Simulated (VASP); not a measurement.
A cell of Mg2Si (antifluorite) near equilibrium:

```
Mg2Si
1.0
    0.00000     3.17997     3.17997
    3.17997     0.00000     3.17997
    3.17997     3.17997     0.00000
Mg Si
2 1
Direct
  0.25000   0.25000   0.25000
  0.75000   0.75000   0.75000
  0.00000   0.00000   0.00000
```

The numbers are results of PBE GGA, VASP's PBE PAW potentials (set 64) (plane waves; VASP 6.6.1), not measurements.

```
run               ΔE (meV/atom)    σxx    σyy    σzz  largest shear component, with its sign (GPa)  gap (eV)
----------------  -------------  -----  -----  -----  --------------------------------------------  --------
as it is                    0.0  -0.02  -0.02  -0.02                                          0.00      0.21
after one change            0.9  -0.82  -0.82  -0.82                                          0.00      0.22
```
Stress is in GPa, positive when the cell is compressed; gaps are those on the k-mesh, and 0.00 means metallic.

Name the change that produced these shifts.
A. isotropic strain of -0.5 %
B. isotropic strain of +0.5 %
C. shear strain γ_xz = +3.0 %
D. biaxial strain of -1.5 % in the xz plane

B, isotropic strain of +0.5 %

The compound is Mg2Si in the antifluorite structure.
